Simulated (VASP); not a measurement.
All values below come from r2SCAN meta-GGA, VASP's PBE PAW potentials (set 64) (plane waves; VASP). For the first row: Settings: 400 eV cut-off, 11×11×8 Γ-centred mesh, tetrahedra with Blöchl corrections, potentials As Ta_pv.

```
system                                                   energy (eV/atom)
-------------------------------------------------------  ----------------
TaAs (relaxed from the CrB structure, space group Cmcm)          -32.0109
As (a7)                                                          -14.7080
Ta (bcc)                                                         -48.5805
```

The references are the elements' solids at the same level; no temperature or zero-point terms are added. The As reference relaxed to layers far apart (hexagonal c = 14.98 Å, with a gap of 0.41 eV), unlike real grey arsenic, a semimetal with closer layers, so the formation energy holds only against this expanded As. The Cmcm cell of TaAs is hypothetical: the real compound has a different, tetragonal structure.

Q: What is the formation energy per atom of this Cmcm TaAs against the references listed?

A: The references average (2×(-14.7080) + 2×(-48.5805))/4 = -31.6442 eV, so the formation energy is -32.0109 − (-31.6442) = -0.367 eV/atom.
